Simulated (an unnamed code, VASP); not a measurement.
Two plane-wave programs on Si4IrPt

File INCAR:

```
  PREC = Accurate
  ENCUT = 600
  EDIFF = 1E-7
  ISMEAR = 0
  SIGMA = 0.1
  LREAL = False
  LASPH = True
  NELM = 60
  ALGO = Normal
  ISIF = 3
  LWAVE = False
  LCHARG = False
  GGA = PE
  IBRION = 2
  NSW = 90
  EDIFFG = -0.04
```

Contents of KPOINTS:

```
regular mesh
0
Gamma
  6 6 4
```

POSCAR

```
Si4IrPt
1.0
    3.4748523600      0.0000000000      0.0000000000
   -1.7374261800      3.0093104200      0.0000000000
    0.0000000000      0.0000000000      7.2235250600
Si Ir Pt
4 1 1
Direct
    0.3333333300      0.6666666700      0.7432699200
    0.3333333300      0.6666666700      0.2567300800
    0.6666666700      0.3333333300      0.7432699200
    0.6666666700      0.3333333300      0.2567300800
    0.0000000000      0.0000000000      0.5000000000
    0.0000000000      0.0000000000      0.0000000000
```

Input for the unnamed code:

```yaml
crystal:
  lattice:
    - [3.47485236, 0.0, 0.0]
    - [-1.73742618, 3.00931042, 0.0]
    - [0.0, 0.0, 7.22352506]
  atoms:
    - { symbol: Si, position: [0.33333333, 0.66666667, 0.74326992] }
    - { symbol: Si, position: [0.33333333, 0.66666667, 0.25673008] }
    - { symbol: Si, position: [0.66666667, 0.33333333, 0.74326992] }
    - { symbol: Si, position: [0.66666667, 0.33333333, 0.25673008] }
    - { symbol: Ir, position: [0.0, 0.0, 0.5] }
    - { symbol: Pt, position: [0.0, 0.0, 0.0] }
basis:
  ecutwfc: 420
kpoints:
  mp_grid: { grid: [6, 6, 4] }
hamiltonian:
  xc: pbe
scf:
  occupations: { method: gaussian, width: 0.1 }
  lower_state_search: "off"
output:
  forces: true
  stress: true
  eigenvalues: true
relax:
  adjacent_minimum: "off"
  f_tol: 0.04
  max_steps: 70
  cell: { stress_tol: 0.4 }
```

Change from the starting cell: species swapped into the TiVB4 type (P6/mmm, No. 191).

Alike in both runs: task relaxation of cell and atoms; functional PBE; k mesh 6 × 6 × 4; occupations gaussian, width 0.1 eV; no spin polarisation.

|  | VASP | unnamed code |
| --- | --- | --- |
| version | VASP 6.6.1 | unnamed code |
| potentials or method | VASP PAW PBE potentials, release 64 (Si, Ir, Pt) | scalar-relativistic, plane waves, PAW |
| plane-wave cutoff (eV) | 600 | 420 |
| valence electrons in the cell | 35 | 51 |

The unnamed code gave:

```
gap on the k mesh at the Fermi level, each at its own relaxed structure (eV) : none
relaxed volume (Å³/atom)                                                     : 14.65
relaxed cell length with the largest relative difference (Å)                 : 4.276
energy change over the relaxation (meV/atom)                                 : -895
```

Task: What did VASP give for the same quantities?

Result: gap on the k mesh at the Fermi level, each at its own relaxed structure (eV): none; relaxed volume (Å³/atom): 14.62; relaxed cell length with the largest relative difference (Å): 4.272; energy change over the relaxation (meV/atom): -887.

A gap of «none» marks a metal or a gap that the smearing closes. The two sets of potentials don't hold the same shells in valence.

Caveats: the volume moved by over 15 % (VASP). Spin-orbit coupling is left out, which matters for the levels of Ir, Pt.

Cost of the runs:

|  | unnamed code | VASP |
| --- | --- | --- |
| wall time | 56 s | not given |
| run on | 1 thread | 1 core |
| processor | Intel Xeon at 2.7 GHz | Intel Xeon Platinum 8488C (Sapphire Rapids) |
| launch command | `dft run input.yaml --threads 1 --pin off --max-ram 2560MiB --backend cpu --events-out ev --progress --plain --runs-dir out` | `mpirun -np 1 vasp_std > vasp.out` |

Each run was timed once on a shared host, so it is rough. The unnamed code's time covers its whole relaxation, of 13 steps. The unnamed code was a development build. These times show the scale of the cost.
